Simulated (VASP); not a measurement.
All values below come from PBE GGA with D4 dispersion, VASP's PBE PAW potentials (set 64) (plane waves; VASP 6.6.1).

Input for VASP

### INCAR
```
! general
SYSTEM  = TiSe2
PREC    = Accurate
ENCUT   = 520
LREAL   = .FALSE.
LASPH   = .TRUE.

! electronic loop
EDIFF   = 1E-6
NELM    = 100
ALGO    = Normal
LMAXMIX = 4

! smearing
ISMEAR  = 1
SIGMA   = 0.1

! functional
GGA     = PE
IVDW    = 13

! ions
IBRION  = 2
NSW     = 60
ISIF    = 3
EDIFFG  = -0.02

! output
LWAVE   = .FALSE.
LCHARG  = .FALSE.
```

### POSCAR
```
TiSe2
1
    1.7475174383    -3.0267890581     0.0000000000
    1.7475174383     3.0267890581    -0.0000000000
   -0.0000000000    -0.0000000000     6.0374448520
Ti Se
1 2
Direct
  0.0000000000   0.0000000000   0.0000000000
  0.3333330000   0.6666670000   0.2571921435
  0.6666670000   0.3333330000   0.7428078565
```

**KPOINTS**
```
Automatic mesh
0
Gamma
9 9 5
0 0 0
```

POTCAR, in this order: Ti_sv Se (PBE.64 set). Program: vasp_std.

The run wrote:

OSZICAR:
```
...
   1 F= -.19211861E+02 E0= -.19211810E+02  d E =-.192119E+02
       N       E                     dE             d eps       ncg     rms          rms(c)
DAV:   1    -0.181701744007E+02   -0.32137E-02   -0.11870E-01  1608   0.403E+00    0.302E-01
DAV:   2    -0.181692071389E+02    0.96726E-03   -0.16230E-02  1648   0.921E-01    0.239E-01
DAV:   3    -0.181685485720E+02    0.65857E-03   -0.78713E-03  2112   0.650E-01    0.120E-01
DAV:   4    -0.181682311960E+02    0.31738E-03   -0.15178E-03  2016   0.260E-01    0.271E-02
DAV:   5    -0.181682265771E+02    0.46189E-05   -0.85878E-05  1712   0.736E-02    0.115E-02
DAV:   6    -0.181682263436E+02    0.23341E-06   -0.66349E-06  1960   0.217E-02
   2 F= -.19212879E+02 E0= -.19212805E+02  d E =-.101743E-02
       N       E                     dE             d eps       ncg     rms          rms(c)
DAV:   1    -0.181704498249E+02   -0.22232E-02   -0.96620E-02  1600   0.364E+00    0.273E-01
DAV:   2    -0.181696409878E+02    0.80884E-03   -0.13189E-02  1648   0.826E-01    0.212E-01
DAV:   3    -0.181691201852E+02    0.52080E-03   -0.62501E-03  2112   0.580E-01    0.107E-01
DAV:   4    -0.181688668128E+02    0.25337E-03   -0.12232E-03  2016   0.233E-01    0.242E-02
DAV:   5    -0.181688630346E+02    0.37782E-05   -0.68363E-05  1712   0.656E-02    0.103E-02
DAV:   6    -0.181688628907E+02    0.14392E-06   -0.52787E-06  1960   0.192E-02
   3 F= -.19213293E+02 E0= -.19213199E+02  d E =-.143230E-02
       N       E                     dE             d eps       ncg     rms          rms(c)
DAV:   1    -0.181692029689E+02   -0.33993E-03   -0.13651E-02  1600   0.137E+00    0.103E-01
DAV:   2    -0.181690877434E+02    0.11523E-03   -0.18854E-03  1688   0.313E-01    0.796E-02
DAV:   3    -0.181690143220E+02    0.73421E-04   -0.88201E-04  2096   0.218E-01    0.403E-02
DAV:   4    -0.181689789619E+02    0.35360E-04   -0.17336E-04  2016   0.856E-02    0.910E-03
DAV:   5    -0.181689782477E+02    0.71423E-06   -0.93725E-06  1704   0.242E-02
   4 F= -.19213332E+02 E0= -.19213230E+02  d E =-.147082E-02
       N       E                     dE             d eps       ncg     rms          rms(c)
DAV:   1    -0.181727948239E+02   -0.38159E-02   -0.24099E-01  2080   0.566E+00    0.796E-01
DAV:   2    -0.181725376676E+02    0.25716E-03   -0.19307E-01  2064   0.351E+00    0.607E-01
DAV:   3    -0.181645134059E+02    0.80243E-02   -0.80171E-02  2120   0.186E+00    0.172E-01
DAV:   4    -0.181640117672E+02    0.50164E-03   -0.42700E-03  2120   0.564E-01    0.597E-02
DAV:   5    -0.181640902494E+02   -0.78482E-04   -0.29274E-04  2024   0.126E-01    0.336E-02
DAV:   6    -0.181641247314E+02   -0.34482E-04   -0.88271E-05  2584   0.473E-02    0.174E-02
DAV:   7    -0.181641331376E+02   -0.84062E-05   -0.11146E-05  1896   0.255E-02    0.491E-03
DAV:   8    -0.181641329257E+02    0.21190E-06   -0.51562E-06  1752   0.133E-02
   5 F= -.19213932E+02 E0= -.19213830E+02  d E =-.600148E-03
       N       E                     dE             d eps       ncg     rms          rms(c)
DAV:   1    -0.181659108101E+02   -0.17777E-02   -0.18029E-01  2064   0.490E+00    0.682E-01
DAV:   2    -0.181653523364E+02    0.55847E-03   -0.13890E-01  2064   0.300E+00    0.504E-01
DAV:   3    -0.181597920230E+02    0.55603E-02   -0.56332E-02  2128   0.156E+00    0.149E-01
DAV:   4    -0.181594163508E+02    0.37567E-03   -0.32339E-03  2136   0.492E-01    0.527E-02
DAV:   5    -0.181594753229E+02   -0.58972E-04   -0.22178E-04  2040   0.114E-01    0.278E-02
DAV:   6    -0.181595012594E+02   -0.25936E-04   -0.63884E-05  2600   0.389E-02    0.150E-02
DAV:   7    -0.181595078029E+02   -0.65435E-05   -0.84214E-06  1776   0.230E-02    0.406E-03
DAV:   8    -0.181595076524E+02    0.15054E-06   -0.36699E-06  1576   0.120E-02
   6 F= -.19214030E+02 E0= -.19213919E+02  d E =-.697873E-03
       N       E                     dE             d eps       ncg     rms          rms(c)
DAV:   1    -0.181590423061E+02    0.46550E-03   -0.22431E-02  1704   0.136E+00    0.161E-01
DAV:   2    -0.181590248888E+02    0.17417E-04   -0.86934E-03  1992   0.752E-01    0.123E-01
DAV:   3    -0.181587124263E+02    0.31246E-03   -0.31419E-03  2104   0.376E-01    0.390E-02
DAV:   4    -0.181586859582E+02    0.26468E-04   -0.20798E-04  2192   0.120E-01    0.158E-02
DAV:   5    -0.181586888432E+02   -0.28851E-05   -0.12835E-05  2000   0.298E-02    0.806E-03
DAV:   6    -0.181586907588E+02   -0.19156E-05   -0.49882E-06  2008   0.110E-02    0.342E-03
DAV:   7    -0.181586910512E+02   -0.29234E-06   -0.41791E-07   896   0.573E-03
   7 F= -.19214286E+02 E0= -.19214175E+02  d E =-.256562E-03
       N       E                     dE             d eps       ncg     rms          rms(c)
DAV:   1    -0.181590611780E+02   -0.37042E-03   -0.20133E-01  1704   0.408E+00    0.482E-01
DAV:   2    -0.181588867407E+02    0.17444E-03   -0.77243E-02  1984   0.224E+00    0.369E-01
DAV:   3    -0.181561170359E+02    0.27697E-02   -0.28780E-02  2096   0.113E+00    0.119E-01
DAV:   4    -0.181558711730E+02    0.24586E-03   -0.19889E-03  2208   0.370E-01    0.483E-02
DAV:   5    -0.181558935267E+02   -0.22354E-04   -0.12046E-04  1968   0.937E-02    0.239E-02
DAV:   6    -0.181559087267E+02   -0.15200E-04   -0.45571E-05  2552   0.328E-02    0.107E-02
DAV:   7    -0.181559102513E+02   -0.15245E-05   -0.33256E-06  1656   0.163E-02    0.212E-03
DAV:   8    -0.181559102460E+02    0.52223E-08   -0.46114E-07   824   0.533E-03
   8 F= -.19214719E+02 E0= -.19214606E+02  d E =-.689408E-03
       N       E                     dE             d eps       ncg     rms          rms(c)
DAV:   1    -0.181551481339E+02    0.76212E-03   -0.35159E-02  1704   0.171E+00    0.202E-01
DAV:   2    -0.181551252574E+02    0.22877E-04   -0.13663E-02  1984   0.941E-01    0.154E-01
DAV:   3    -0.181546334755E+02    0.49178E-03   -0.49938E-03  2104   0.472E-01    0.493E-02
DAV:   4    -0.181545915472E+02    0.41928E-04   -0.33212E-04  2208   0.152E-01    0.199E-02
DAV:   5    -0.181545958470E+02   -0.42998E-05   -0.20196E-05  1976   0.379E-02    0.100E-02
DAV:   6    -0.181545988010E+02   -0.29540E-05   -0.81317E-06  2280   0.138E-02    0.441E-03
DAV:   7    -0.181545991817E+02   -0.38068E-06   -0.54374E-07   912   0.693E-03
   9 F= -.19214756E+02 E0= -.19214641E+02  d E =-.725765E-03
       N       E                     dE             d eps       ncg     rms          rms(c)
DAV:   1    -0.181566068264E+02   -0.20080E-02   -0.13576E-02  2064   0.141E+00    0.200E-01
DAV:   2    -0.181565576409E+02    0.49186E-04   -0.11767E-02  2072   0.874E-01    0.143E-01
DAV:   3    -0.181560905170E+02    0.46712E-03   -0.45540E-03  2136   0.442E-01    0.419E-02
DAV:   4    -0.181560605511E+02    0.29966E-04   -0.24078E-04  2080   0.136E-01    0.137E-02
DAV:   5    -0.181560644748E+02   -0.39238E-05   -0.19344E-05  2080   0.306E-02    0.821E-03
DAV:   6    -0.181560658765E+02   -0.14017E-05   -0.53927E-06  1952   0.120E-02    0.444E-03
DAV:   7    -0.181560660142E+02   -0.13776E-06   -0.93111E-07   856   0.716E-03
  10 F= -.19214823E+02 E0= -.19214713E+02  d E =-.674164E-04
       N       E                     dE             d eps       ncg     rms          rms(c)
DAV:   1    -0.181587853249E+02   -0.27194E-02   -0.22571E-02  2048   0.181E+00    0.258E-01
DAV:   2    -0.181587105711E+02    0.74754E-04   -0.19710E-02  2080   0.113E+00    0.185E-01
DAV:   3    -0.181579264718E+02    0.78410E-03   -0.75819E-03  2136   0.569E-01    0.534E-02
DAV:   4    -0.181578781031E+02    0.48369E-04   -0.39948E-04  2080   0.175E-01    0.179E-02
DAV:   5    -0.181578851222E+02   -0.70192E-05   -0.31932E-05  2088   0.393E-02    0.107E-02
DAV:   6    -0.181578877691E+02   -0.26469E-05   -0.95070E-06  2232   0.157E-02    0.582E-03
DAV:   7    -0.181578881166E+02   -0.34744E-06   -0.14215E-06  1360   0.916E-03
  11 F= -.19214839E+02 E0= -.19214735E+02  d E =-.833940E-04
```

File OUTCAR:
```
------------------------ aborting loop because EDIFF is reached ----------------------------------------
  Edisp (eV):   -1.05695
  FORCE on cell =-STRESS in cart. coord.  units (eV):
  Direction    XX          YY          ZZ          XY          YZ          ZX
  --------------------------------------------------------------------------------------
  Total      -0.03030    -0.03030    -0.00407     0.00000     0.00000     0.00000
  in kB      -0.76893    -0.76893    -0.10331     0.00000     0.00000     0.00000
  external pressure =       -0.55 kB  Pullay stress =        0.00 kB
  volume of cell :       63.13
      direct lattice vectors                 reciprocal lattice vectors
     1.752543257 -3.035494032  0.000000000     0.285299663 -0.164717833  0.000000000
     1.752543257  3.035494032 -0.000000000     0.285299663  0.164717833 -0.000000000
    -0.000000000  0.000000000  5.933656555    -0.000000000  0.000000000  0.168530145
  FREE ENERGIE OF THE ION-ELECTRON SYSTEM (eV)
  ---------------------------------------------------
  free  energy   TOTEN  =       -19.2148389812 eV

  energy  without entropy=      -19.2145267571  energy(sigma->0) =      -19.21473491

 reached required accuracy - stopping structural energy minimisation
```
(Selected blocks of OUTCAR.)

### CONTCAR
```
TiSe2
   1.00000000000000
     1.7525432569190265   -3.0354940318748200    0.0000000000000000
     1.7525432569190265    3.0354940318748200   -0.0000000000000000
    -0.0000000000000000    0.0000000000000000    5.9336565545201907
  Ti              Se
     1     2
Direct
     0.0000000000000000    0.0000000000000000    0.0000000000000000
     0.3333330000000032    0.6666669999999968    0.2608587040442695
     0.6666669999999968    0.3333330000000032    0.7391412959557306
```

The compound is TiSe2 in the 1T layered structure. This run relaxes it. Symmetry was kept, so distortions that lower it aren't found. The start is the result of an earlier pass.
